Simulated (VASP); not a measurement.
# YAl2Fe3 (P6/mmm) in VASP: single point with PBEsol

Aim: the single point of YAl2Fe3 with PBEsol.

All numbers are computed with VASP 6.6.1; they aren't measurements. Logs are shortened: lines on timing, memory, paths and dates and some standing lists are left out, and cuts for length are marked.

### Step 1. The cell of the first run

It takes space group P6/mmm (No. 191, hexagonal). The conventional cell has a = 5.093 Å, b = 5.093 Å, c = 3.968 Å, α = 90.00°, β = 90.00°, γ = 120.00°. Within 4.0 Å of Y (site symmetry 6/mmm) lie 6 Al at 2.94 Å and 12 Fe at 3.23 Å and 2 Y at 3.97 Å. Within 3.3 Å of Fe (site symmetry mmm) lie 4 Al at 2.47 Å and 4 Fe at 2.55 Å and 4 Y at 3.23 Å. Within 3.3 Å of Al (site symmetry -6m2) lie 6 Fe at 2.47 Å and 3 Al at 2.94 Å and 3 Y at 2.94 Å.

### Step 2. Single point, PBEsol, collinear spin, ferromagnetic start

INCAR

```
SYSTEM = YAl2Fe3
PREC     = Accurate       ! precision mode
ENCUT    = 520            ! plane-wave cutoff, eV
EDIFF    = 1E-6           ! SCF threshold, eV
ISMEAR   = -1             ! smearing method
SIGMA    = 0.05           ! smearing width, eV
LREAL    = .FALSE.        ! projectors in reciprocal space
LASPH    = .TRUE.         ! aspherical terms in the spheres
NELM     = 150            ! most SCF steps
ALGO     = Normal         ! electronic algorithm
ISIF     = 2              ! what is computed and relaxed
LWAVE    = .FALSE.        ! write WAVECAR
LCHARG   = .FALSE.        ! write CHGCAR
ISPIN    = 2              ! spin polarisation
MAGMOM   = 0 3 3 3 0 0    ! initial moments
LORBIT   = 11             ! projections on sites
LMAXMIX  = 4              ! l up to which the mixer works
GGA      = PS             ! functional
NBANDS   = 34             ! bands
```

KPOINTS

```
Automatic mesh
0
G
  6 6 7
  0 0 0
```

POSCAR

```
YAl2Fe3
1.0
    5.0927879944      0.0000000000      0.0000000000
   -2.5463939972      4.4104837792      0.0000000000
    0.0000000000      0.0000000000      3.9684303902
Y Fe Al
1 3 2
Direct
    0.0000000000      0.0000000000      0.0000000000
    0.0000000000      0.5000000000      0.5000000000
    0.5000000000      0.5000000000      0.5000000000
    0.5000000000      0.0000000000      0.5000000000
    0.6666666667      0.3333333333      0.0000000000
    0.3333333333      0.6666666667      0.0000000000
```

Potentials or basis: VASP PAW PBE potentials, release 64 (Y_sv, Fe, Al).

Started as:

```
$ cat potpaw_PBE.64/Y_sv/POTCAR potpaw_PBE.64/Fe/POTCAR potpaw_PBE.64/Al/POTCAR > POTCAR
$ mpirun -np 1 vasp_std > vasp.out
```

OUTCAR:

```text
SYSTEM = YAl2Fe3
   PREC = Accurate
   ENCUT = 520
   EDIFF = 1E-6
   ISMEAR = -1
   LREAL = .FALSE.
   LASPH = .TRUE.
   NELM = 150
   ISIF = 2
   ISPIN = 2
   LORBIT = 11
   GGA = PS

 ion  position               nearest neighbor table
   1  0.000  0.000  0.000-   5 2.94   6 2.94   6 2.94   5 2.94   5 2.94   6 2.94   2 3.23   3 3.23
                             2 3.23   2 3.23   2 3.23   3 3.23   3 3.23   3 3.23   4 3.23   4 3.23
   2  0.000  0.500  0.500-   5 2.47   6 2.47   5 2.47   6 2.47   4 2.55   4 2.55   3 2.55   3 2.55
                             1 3.23   1 3.23   1 3.23   1 3.23
   3  0.500  0.500  0.500-   5 2.47   6 2.47   5 2.47   6 2.47   4 2.55   4 2.55   2 2.55   2 2.55
                             1 3.23   1 3.23   1 3.23   1 3.23
   4  0.500  0.000  0.500-   5 2.47   6 2.47   5 2.47   6 2.47   2 2.55   3 2.55   3 2.55   2 2.55
                             1 3.23   1 3.23   1 3.23   1 3.23
   5  0.667  0.333  0.000-   4 2.47   4 2.47   2 2.47   2 2.47   3 2.47   3 2.47   6 2.94   1 2.94
                             6 2.94   1 2.94   1 2.94   6 2.94
   6  0.333  0.667  0.000-   4 2.47   4 2.47   2 2.47   2 2.47   3 2.47   3 2.47   5 2.94   1 2.94
                             5 2.94   1 2.94   1 2.94   5 2.94

  LATTYP: Found a hexagonal cell.
 ALAT       =     5.0927879944
 C/A-ratio  =     0.7792255233

  Lattice vectors:

 A1 = (   5.0927879944,   0.0000000000,   0.0000000000)
 A2 = (  -2.5463939972,   4.4104837792,   0.0000000000)
 A3 = (   0.0000000000,   0.0000000000,   3.9684303902)

Analysis of symmetry for initial positions (statically):
=====================================================================
 Subroutine PRICEL returns:
 Original cell was already a primitive cell.

 Routine SETGRP: Setting up the symmetry group for a
 hexagonal supercell.

 Subroutine GETGRP returns: Found 24 space group operations
 (whereof 24 operations were pure point group operations)
 out of a pool of 24 trial point group operations.

The static configuration has the point symmetry D_6h.

Analysis of symmetry for dynamics (positions and initial velocities):
=====================================================================
 Subroutine PRICEL returns:
 Original cell was already a primitive cell.

 Routine SETGRP: Setting up the symmetry group for a
 hexagonal supercell.

 Subroutine GETGRP returns: Found 24 space group operations
 (whereof 24 operations were pure point group operations)
 out of a pool of 24 trial point group operations.

The dynamic configuration has the point symmetry D_6h.

Analysis of structural, dynamic, and magnetic symmetry:
=====================================================================
 Subroutine PRICEL returns:
 Original cell was already a primitive cell.

 Routine SETGRP: Setting up the symmetry group for a
 hexagonal supercell.

 Subroutine GETGRP returns: Found 24 space group operations
 (whereof 24 operations were pure point group operations)
 out of a pool of 24 trial point group operations.

The overall configuration has the point symmetry D_6h.

 Subroutine INISYM returns: Found 24 space group operations
 (whereof 24 operations are pure point group operations),
 and found     1 'primitive' translations

----------------------------------------------------------------------------------------

                                     Primitive cell

  volume of cell :      89.1375

  direct lattice vectors                    reciprocal lattice vectors
     5.092787994  0.000000000  0.000000000     0.196356102  0.113366248  0.000000000
    -2.546393997  4.410483779  0.000000000     0.000000000  0.226732497  0.000000000
     0.000000000  0.000000000  3.968430390     0.000000000  0.000000000  0.251988797

  length of vectors
     5.092787994  5.092787994  3.968430390     0.226732497  0.226732497  0.251988797

  position of ions in fractional coordinates (direct lattice)
     0.000000000  0.000000000  0.000000000
     0.000000000  0.500000000  0.500000000
     0.500000000  0.500000000  0.500000000
     0.500000000  0.000000000  0.500000000
     0.666666667  0.333333333  0.000000000
     0.333333333  0.666666667  0.000000000

  ion indices of the primitive-cell ions
   primitive index   ion index
                 1           1
                 2           2
                 3           3
                 4           4
                 5           5
                 6           6

----------------------------------------------------------------------------------------

 KPOINTS: Automatic mesh

Automatic generation of k-mesh.
 Grid dimensions read from file:
 generate k-points for:    6    6    7

 Generating k-lattice:

  Cartesian coordinates                     Fractional coordinates (reciprocal lattice)
     0.032726017  0.018894375  0.000000000     0.166666667  0.000000000  0.000000000
     0.000000000  0.037788749  0.000000000     0.000000000  0.166666667  0.000000000
     0.000000000  0.000000000  0.035998400     0.000000000  0.000000000  0.142857143

  Length of vectors
     0.037788749  0.037788749  0.035998400

  Shift w.r.t. Gamma in fractional coordinates (k-lattice)
     0.000000000  0.000000000  0.000000000

 Subroutine IBZKPT returns following result:
 ===========================================

 Found     28 irreducible k-points:

 Following reciprocal coordinates:
            Coordinates               Weight
  0.000000  0.000000  0.000000      1.000000
  0.166667  0.000000  0.000000      6.000000
  0.333333  0.000000  0.000000      6.000000
  0.500000  0.000000  0.000000      3.000000
  0.166667  0.166667  0.000000      6.000000
  0.333333  0.166667  0.000000     12.000000
[... 16 lines left out ...]
  0.166667  0.000000  0.428571     12.000000
  0.333333  0.000000  0.428571     12.000000
 [... further k-points ...]
   k-points           NKPTS =     28   k-points in BZ     NKDIM =     28   number of bands    NBANDS=     34
   number of dos      NEDOS =    301   number of ions     NIONS =      6
   total plane-waves  NPLWV =  48000
   dimension x,y,z NGX =    40 NGY =   40 NGZ =   30
   dimension x,y,z NGXF=    80 NGYF=   80 NGZF=   60
   ions per type =               1   3   2
   NGX,Y,Z   is equivalent  to a cutoff of  13.06, 13.06, 12.57 a.u.
   NGXF,Y,Z  is equivalent  to a cutoff of  26.11, 26.11, 25.14 a.u.
 SYSTEM =  YAl2Fe3
   PREC   = accura    normal or accurate (medium, high low for compatibility)
   ISTART =      0    job   : 0-new  1-cont  2-samecut
   ICHARG =      2    charge: 1-file 2-atom 10-const
   ISPIN  =      2    spin polarized calculation?
   LNONCOLLINEAR =      F non collinear calculations
   LSORBIT =      F    spin-orbit coupling
   LASPH  =      T    aspherical Exc in radial PAW
   ENCUT  =  520.0 eV  38.22 Ry    6.18 a.u.   9.47  9.47  7.38*2*pi/ulx,y,z
   NELM   =    150;   NELMIN=  2; NELMDL= -5     # of ELM steps
   EDIFF  = 0.1E-05   stopping-criterion for ELM
   LREAL  =      F    real-space projection
   EDIFFG = 0.1E-04   stopping-criterion for IOM
   NSW    =      0    number of steps for IOM
   IBRION =     -1    ionic relax: 0-MD 1-quasi-New 2-CG
   NFREE  =      0    steps in history (QN), initial steepest desc. (CG)
   ISIF   =      2    stress and relaxation
   ISYM   =      2    0-nonsym 1-usesym 2-fastsym
   POTIM  = 0.5000    time-step for ionic-motion
   TEBEG  =    0.0;   TEEND  =   0.0 temperature during run
   PSTRESS=    0.0 pullay stress
   NELECT =      41.0000    total number of electrons
   NUPDOWN=      -1.0000    fix difference up-down
   EMIN   =  10.00;   EMAX   =-10.00  energy-range for DOS
   EFERMI =   0.00;   METHOD = LEGACY
   ISMEAR =    -1;   SIGMA  =   0.05  broadening in eV -4-tet -1-fermi 0-gaus
   EFERMI_NEDOS =   21; number of points for ismear=-14 and -15
   IALGO  =     38    algorithm
   IMIX   =      4    mixing-type and parameters
     AMIX     =   0.40;   BMIX     =  1.00
     AMIX_MAG =   1.60;   BMIX_MAG =  1.00
  volume/ion in A,a.u.               =      14.86       100.25
  Fermi-wavevector in a.u.,A,eV,Ry     =   1.263715  2.388076 21.728183  1.596976
  Thomas-Fermi vector in A             =   2.397058
   LORBIT       =     11    0 simple, 1 ext, 2 COOP (PROOUT), +10 PAW based schemes
   GGA     = PS    functional components
   LHFCALC =     F    Hartree Fock is set to
   AEXX    =    0.0000 exact exchange contribution
   IVDW    =     0    specifies the selected vdW correction
   LEPSILON=     F    determine dielectric tensor
   LRPA    =     F    only Hartree local field effects (RPA)
 spin polarized calculation
  energy-cutoff  :      520.00
  volume of cell :       89.14
 maximum number of plane-waves:      2432
 NGX is ok and might be reduce to    40
   NGX = 19   NGY = 19   NGZ = 15

 number of electron      41.0000020 magnetization       4.8128893

 Free energy of the ion-electron system (eV)
  ---------------------------------------------------
  ext. energy  EPLUGINS =         0.00000000
  ---------------------------------------------------
  free energy    TOTEN  =       -43.40197606 eV

  energy without entropy =      -43.36036519  energy(sigma->0) =      -43.38117063

 E-fermi :   5.9396     XC(G=0): -11.6203

 val. band max:        5.9280305773   @ k =   0.0000   0.0000   0.2857
 cond. band min:       5.9626748207   @ k =   0.3333   0.0000   0.4286
 fundamental gap:      0.0346442434
 Fermi energy:         5.9395706142

 spin component 1

 k-point     1 :       0.0000    0.0000    0.0000
  band No.  band energies     occupation
      1     -35.7852      1.00000
      2     -15.9343      1.00000
      3     -15.9343      1.00000
      4     -15.6963      1.00000
      5      -3.0815      1.00000
      6       1.6788      1.00000
[... 24 lines left out ...]
     31      12.3989      0.00000
     32      12.3989      0.00000
[... 774 lines left out ...]
      2     -15.9412      1.00000
      3     -15.9284      1.00000
      4     -15.8082      1.00000
      5      -0.6723      1.00000
      6       0.5522      1.00000
[... 24 lines left out ...]
     31      11.8090      0.00000
     32      12.2045      0.00000

 [... further k-points ...]

 spin component 2

 k-point     1 :       0.0000    0.0000    0.0000
  band No.  band energies     occupation
      1     -35.8924      1.00000
      2     -16.0626      1.00000
      3     -16.0626      1.00000
      4     -15.8494      1.00000
      5      -3.0771      1.00000
      6       1.9809      1.00000
[... 24 lines left out ...]
     31      12.5061      0.00000
     32      12.5061      0.00000
[... 774 lines left out ...]
      2     -16.0692      1.00000
      3     -16.0562      1.00000
      4     -15.9658      1.00000
      5      -0.6880      1.00000
      6       0.8262      1.00000
[... 24 lines left out ...]
     31      11.9190      0.00000
     32      12.6436      0.00000

 [... further k-points ...]

 [bands above 32 left out]

------------------------ aborting loop because EDIFF is reached ----------------------------------------

  FORCE on cell =-STRESS in cart. coord.  units (eV):
  Direction    XX          YY          ZZ          XY          YZ          ZX
  --------------------------------------------------------------------------------------
  -------------------------------------------------------------------------------------
  Total        0.0538026      0.0538026      0.0020433      0.0000000     -0.0000000      0.0000000
  in kB        0.9670594      0.9670594      0.0367269      0.0000000     -0.0000000      0.0000000
  external PRESSURE =       0.6569486 kB  Pullay stress =       0.0000000 kB

 VOLUME and BASIS-vectors are now :
 -----------------------------------------------------------------------------
  energy-cutoff  :      520.00
  volume of cell :       89.14
      direct lattice vectors                 reciprocal lattice vectors
     5.092787994  0.000000000  0.000000000     0.196356102  0.113366248  0.000000000
    -2.546393997  4.410483779  0.000000000     0.000000000  0.226732497  0.000000000
     0.000000000  0.000000000  3.968430390     0.000000000  0.000000000  0.251988797

 POSITION                                       TOTAL-FORCE (eV/Angst)
 -----------------------------------------------------------------------------------
      0.00000      0.00000      0.00000        -0.000000      0.000000      0.000000
     -1.27320      2.20524      1.98422        -0.000000      0.000000      0.000000
      1.27320      2.20524      1.98422        -0.000000      0.000000      0.000000
      2.54639      0.00000      1.98422        -0.000000      0.000000      0.000000
      2.54639      1.47016      0.00000         0.000000     -0.000000      0.000000
     -0.00000      2.94032      0.00000        -0.000000     -0.000000      0.000000
 -----------------------------------------------------------------------------------
    total drift:                               -0.000000      0.000000     -0.000000

  FREE ENERGIE OF THE ION-ELECTRON SYSTEM (eV)
  ---------------------------------------------------
  free  energy   TOTEN  =       -43.4019760636 eV

  energy  without entropy=      -43.3603651907  energy(sigma->0) =      -43.38117063

 total charge

# of ion       s       p       d       f       tot
--------------------------------------------------
    1        2.220   6.410   1.061   0.038   9.730
    2        0.479   0.512   6.276   0.000   7.267
    3        0.479   0.512   6.276   0.000   7.267
    4        0.479   0.512   6.276   0.000   7.267
    5        0.441   0.442   0.000   0.000   0.883
    6        0.441   0.442   0.000   0.000   0.883
--------------------------------------------------
tot          4.539   8.828  19.891   0.038  33.296

 magnetization (x)

# of ion       s       p       d       f       tot
--------------------------------------------------
    1       -0.012  -0.069  -0.203  -0.002  -0.286
    2        0.002  -0.021   1.827   0.000   1.808
    3        0.002  -0.021   1.827   0.000   1.808
    4        0.002  -0.021   1.827   0.000   1.808
    5       -0.010  -0.038   0.000   0.000  -0.048
    6       -0.010  -0.038   0.000   0.000  -0.048
--------------------------------------------------
tot         -0.026  -0.206   5.278  -0.002   5.044
```

Run time: 5.1 min. Hardware: 1 thread of Intel Xeon Platinum 8259CL at 2.50GHz (Skylake/Cascade Lake), shared host; peak memory 0.34 GiB.

Results:

- Free energy: -43.4020 eV
- Pressure: 0.1 GPa
- Net moment: 4.81 μB per cell
- Site moments: Y -0.29; Fe +1.81; Al -0.05 μB
- Valence electrons inside the program's atomic spheres: Y 9.73; Fe 7.27; Al 0.88

Caveat: the PAW data sets were made with another functional, which shifts forces and pressure a little.
